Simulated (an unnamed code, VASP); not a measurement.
# GaBPN in VASP and in the unnamed code

INCAR

```
SYSTEM = GaBPN
PREC = Accurate
ENCUT = 600
EDIFF = 1E-7
ISMEAR = 0
SIGMA = 0.1
LREAL = .FALSE.
LASPH = .TRUE.
NELM = 80
ALGO = Normal
ISIF = 3
LWAVE = .FALSE.
LCHARG = .FALSE.
GGA = PE
IBRION = 2
NSW = 90
EDIFFG = -0.04
```

Contents of KPOINTS:

```
regular mesh
0
G
  6 6 4
  0 0 0
```

File POSCAR:

```
GaBPN
1.0
    3.4101116200      0.0000000000      0.0000000000
    0.0000000000      3.4101116200      0.0000000000
    0.0000000000      0.0000000000      5.1555894700
Ga B P N
1 1 1 1
Direct
    0.5000000000      0.5000000000      0.5000000000
    0.0000000000      0.0000000000      0.5000000000
    0.5000000000      0.5000000000      0.0000000000
    0.0000000000      0.0000000000      0.0000000000
```

Input for the unnamed code:

```yaml
crystal:
  lattice:
    - [3.41011162, 0.0, 0.0]
    - [0.0, 3.41011162, 0.0]
    - [0.0, 0.0, 5.15558947]
  atoms:
    - { symbol: Ga, position: [0.5, 0.5, 0.5] }
    - { symbol: B, position: [0.0, 0.0, 0.5] }
    - { symbol: P, position: [0.5, 0.5, 0.0] }
    - { symbol: "N", position: [0.0, 0.0, 0.0] }
basis:
  ecutwfc: 420
kpoints:
  mp_grid: { grid: [6, 6, 4] }
hamiltonian:
  xc: pbe
scf:
  occupations: { method: gaussian, width: 0.1 }
  lower_state_search: "off"
output:
  forces: true
  stress: true
  eigenvalues: true
relax:
  adjacent_minimum: "off"
  f_tol: 0.04
  max_steps: 70
  cell: { stress_tol: 0.4 }
```

Change from the starting cell: species swapped into the KNaICl type (P4/mmm, No. 123).

Alike in both runs: task relaxation of cell and atoms; functional PBE; k mesh 6 × 6 × 4; occupations gaussian, width 0.1 eV; no spin polarisation.

|  | VASP | unnamed code |
| --- | --- | --- |
| version | VASP 6.6.1 | unnamed code |
| potentials or method | VASP PAW PBE potentials, release 64 (Ga_d, B, P, N) | scalar-relativistic, plane waves, PAW |
| plane-wave cutoff (eV) | 600 | 420 |
| valence electrons in the cell | 26 | 26 |

|  | VASP | unnamed code | unnamed code less VASP |
| --- | --- | --- | --- |
| gap on the k mesh at the Fermi level, each at its own relaxed structure (eV) | none | none | - |
| relaxed volume (Å³/atom) | 11.27 | 11.31 | +0.047 |
| relaxed cell length with the largest relative difference (Å) | 3.044 | 3.048 | +0.0043 |
| energy change over the relaxation (meV/atom) | -344 | -343 | +1.4 |

A gap of «none» marks a metal or a gap that the smearing closes.

Caveats: the volume moved by over 15 % (VASP).

Cost of the runs:

- unnamed code: 32 s of wall time on 1 thread of an Intel Xeon at 2.5 GHz (Skylake/Cascade Lake), started by `dft run input.yaml --threads 1 --pin off --max-ram 2560MiB --backend cpu --events-out ev --progress --plain --runs-dir out`.

Each run was timed once on a host shared with other jobs, which can slow it. The unnamed code's time covers its whole relaxation, of 6 steps. The unnamed code was a development build. These times show the scale of the cost.
